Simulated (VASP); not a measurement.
These are r2SCAN meta-GGA, VASP's PBE PAW potentials (set 64) (plane waves; VASP 6.6.1) values and carry that method's errors.

VASP input:

### POSCAR
```
RbMgF3
1
    4.0569300000     0.0000000000     0.0000000000
    0.0000000000     4.0569300000     0.0000000000
    0.0000000000     0.0000000000     4.0569300000
Rb Mg F
1 1 3
Direct
  0.0000000000   0.0000000000   0.0000000000
  0.5000000000   0.5000000000   0.5000000000
  0.0000000000   0.5000000000   0.5000000000
  0.5000000000   0.0000000000   0.5000000000
  0.5000000000   0.5000000000   0.0000000000
```

### INCAR
```
# general
SYSTEM  = RbMgF3
PREC    = Accurate
ENCUT   = 520
LREAL   = F
LASPH   = T

# electronic loop
EDIFF   = 1E-6
NELM    = 100
ALGO    = Normal
LMAXMIX = 4
LMIXTAU = T

# smearing
ISMEAR  = 0
SIGMA   = 0.05

# functional
METAGGA = R2SCAN

# ions
IBRION  = 2
NSW     = 60
ISIF    = 3
EDIFFG  = -0.02

# output
LWAVE   = F
LCHARG  = F
```

KPOINTS:
```
Automatic mesh
0
Gamma
5 5 5
0 0 0
```

POTCAR, in this order: Rb_sv Mg F (PBE.64 set). Program: vasp_std.

Task: Estimate the energy per atom (σ→0), volume per atom.

Result: 
```
Property                       Result
---------------------  --------------
energy per atom (σ→0)  -9026 meV/atom
volume per atom         13.30 Å³/atom
```

**OSZICAR**
```
...
DAV:   3    -0.451276294117E+02    0.34476E-03   -0.57938E-04   416   0.221E-01    0.462E-02
DAV:   4    -0.451271926015E+02    0.43681E-03   -0.50759E-04   552   0.250E-01    0.179E-02
DAV:   5    -0.451275733402E+02   -0.38074E-03   -0.26542E-04   408   0.213E-01    0.681E-03
DAV:   6    -0.451275576525E+02    0.15688E-04   -0.10786E-04   416   0.132E-01    0.548E-03
DAV:   7    -0.451276992132E+02   -0.14156E-03   -0.22272E-05   416   0.610E-02    0.289E-03
DAV:   8    -0.451277078790E+02   -0.86658E-05   -0.15612E-06   304   0.153E-02    0.218E-03
DAV:   9    -0.451277076742E+02    0.20480E-06   -0.96649E-08   248   0.297E-03
   2 F= -.45127708E+02 E0= -.45127708E+02  d E =-.337842E-03
```

The structure comes from a computed database's RbMgF3 entry (Pm-3m); how it stands against other phases isn't given here. This run relaxes it. Symmetry was kept, so distortions that lower it aren't found.
